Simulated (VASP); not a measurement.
VASP input:

INCAR:
```
SYSTEM = BaF2
PREC = Accurate
ENCUT = 520
EDIFF = 1E-6
NELM = 100
ALGO = Normal
LREAL = .FALSE.
LASPH = .TRUE.
ISMEAR = 0
SIGMA = 0.05
GGA = PE
LMAXMIX = 4
LWAVE = .FALSE.
LCHARG = .FALSE.
ISIF = 2
IBRION = 2
NSW = 2
EDIFFG = -0.01
```

### KPOINTS
```
Automatic mesh
0
Gamma
5 5 5
0 0 0
```

### POSCAR
```
BaF2
1
    0.0000000000     3.1000000000     3.1000000000
    3.1000000000     0.0000000000     3.1000000000
    3.1000000000     3.1000000000     0.0000000000
Ba F
1 2
Direct
 -0.0112903226   0.0112903226   0.0274193548
  0.2500000000   0.2500000000   0.2500000000
  0.7500000000   0.7500000000   0.7500000000
```

POTCAR, in this order: Ba_sv F (PBE.64 set). Program: vasp_std.

What VASP printed:

### standard output
```
 POSCAR found type information on POSCAR BaF
 POSCAR found :  2 types and       3 ions
 Reading from existing POTCAR
 Reading from existing POTCAR
 LDA part: xc-table for (Slater+PW92), standard interpolation
 POSCAR, INCAR and KPOINTS ok, starting setup
 WAVECAR not read
 entering main loop
       N       E                     dE             d eps       ncg     rms          rms(c)
DAV:   1     0.159419211658E+03    0.15942E+03   -0.13199E+04  1248   0.140E+03
DAV:   2    -0.122802717128E+02   -0.17170E+03   -0.16885E+03  1624   0.293E+02
DAV:   3    -0.187339781390E+02   -0.64537E+01   -0.64467E+01  1656   0.661E+01
DAV:   4    -0.188456369014E+02   -0.11166E+00   -0.11164E+00  1656   0.760E+00
DAV:   5    -0.188501917891E+02   -0.45549E-02   -0.45549E-02  1712   0.105E+00    0.871E+00
DAV:   6    -0.170439808454E+02    0.18062E+01   -0.97850E+00  1248   0.255E+01    0.442E+00
DAV:   7    -0.170460890210E+02   -0.21082E-02   -0.39256E-01  1600   0.571E+00    0.226E+00
DAV:   8    -0.170646297866E+02   -0.18541E-01   -0.60855E-02  1432   0.298E+00    0.305E-01
DAV:   9    -0.170724098015E+02   -0.77800E-02   -0.17520E-02  1504   0.959E-01    0.149E-01
DAV:  10    -0.170749935868E+02   -0.25838E-02   -0.41365E-03  1256   0.485E-01    0.468E-02
DAV:  11    -0.170749939792E+02   -0.39235E-06   -0.43469E-04  1760   0.168E-01    0.233E-02
DAV:  12    -0.170750068155E+02   -0.12836E-04   -0.77781E-05  1280   0.680E-02    0.269E-03
DAV:  13    -0.170750075155E+02   -0.70001E-06   -0.23514E-06  1688   0.112E-02
   1 F= -.17075008E+02 E0= -.17075008E+02  d E =-.170750E+02
 curvature:   0.00 expect dE= 0.000E+00 dE for cont linesearch  0.000E+00
 trial: gam= 0.00000 g(F)=  0.201E-01 g(S)=  0.000E+00 ort = 0.000E+00 (trialstep = 0.100E+01)
 search vector abs. value=  0.201E-01
 bond charge predicted
       N       E                     dE             d eps       ncg     rms          rms(c)
DAV:   1    -0.170859259374E+02   -0.10919E-01   -0.33227E+00  1248   0.165E+01    0.279E-01
DAV:   2    -0.170921602655E+02   -0.62343E-02   -0.68894E-02  1680   0.243E+00    0.139E-01
DAV:   3    -0.170920123781E+02    0.14789E-03   -0.69424E-04  1664   0.223E-01    0.815E-02
DAV:   4    -0.170919422783E+02    0.70100E-04   -0.31015E-04  1736   0.204E-01    0.165E-02
DAV:   5    -0.170919517536E+02   -0.94753E-05   -0.58841E-05  1368   0.659E-02    0.101E-02
DAV:   6    -0.170919517318E+02    0.21729E-07   -0.16367E-06  1232   0.162E-02
   2 F= -.17091952E+02 E0= -.17091952E+02  d E =-.169442E-01
 trial-energy change:   -0.016944  1 .order   -0.016964   -0.020071   -0.013857
 step:   3.2300(harm=  3.2300)  dis= 0.03745  next Energy=   -17.107422 (dE=-0.324E-01)
```

### OUTCAR
```
------------------------ aborting loop because EDIFF is reached ----------------------------------------
  FORCE on cell =-STRESS in cart. coord.  units (eV):
  Direction    XX          YY          ZZ          XY          YZ          ZX
  --------------------------------------------------------------------------------------
  Total        0.9259714      0.9603444      0.9676048      0.0344207      0.0000000      0.0000000
  in kB       24.8996419     25.8239411     26.0191736      0.9255829      0.0000000      0.0000000
  external PRESSURE =      25.5809189 kB  Pullay stress =       0.0000000 kB
  volume of cell :       59.58
      direct lattice vectors                 reciprocal lattice vectors
     0.000000000  3.100000000  3.100000000    -0.161290323  0.161290323  0.161290323
     3.100000000  0.000000000  3.100000000     0.161290323 -0.161290323  0.161290323
     3.100000000  3.100000000  0.000000000     0.161290323  0.161290323 -0.161290323
 POSITION                                       TOTAL-FORCE (eV/Angst)
 -----------------------------------------------------------------------------------
      0.09681      3.13993      3.10000        -0.336679     -0.138481      0.000000
      1.56159      1.55503      1.55221         0.168340      0.069240      0.012642
      4.66159      4.65503      4.64779         0.168340      0.069240     -0.012642
 -----------------------------------------------------------------------------------
    total drift:                                0.000031      0.000037      0.000002
  FREE ENERGIE OF THE ION-ELECTRON SYSTEM (eV)
  ---------------------------------------------------
  free  energy   TOTEN  =       -17.0919517318 eV

  energy  without entropy=      -17.0919517318  energy(sigma->0) =      -17.09195173
```
(Selected blocks of OUTCAR.)

### Question
Read the log: what went wrong, and how is it fixed?

### Answer
The cause: NSW is too small for the relaxation to finish. Convergence was not reached. Against the sound run, the energy per atom (σ→0) rises by 0.006 eV/atom; the pressure goes up by 0.20 GPa; the largest force increases by 0.359 eV/Å; the band gap is nearly the same. To mend it, set NSW = 40.

The mended run (PBE GGA, plane waves, VASP's PBE PAW potentials (set 64)) converges, and its OSZICAR ends with
```
   6 F= -.17108643E+02 E0= -.17108643E+02  d E =-.255343E-03
```

The compound is BaF2 in the fluorite structure. In the starting cell atoms are displaced from their ideal sites.
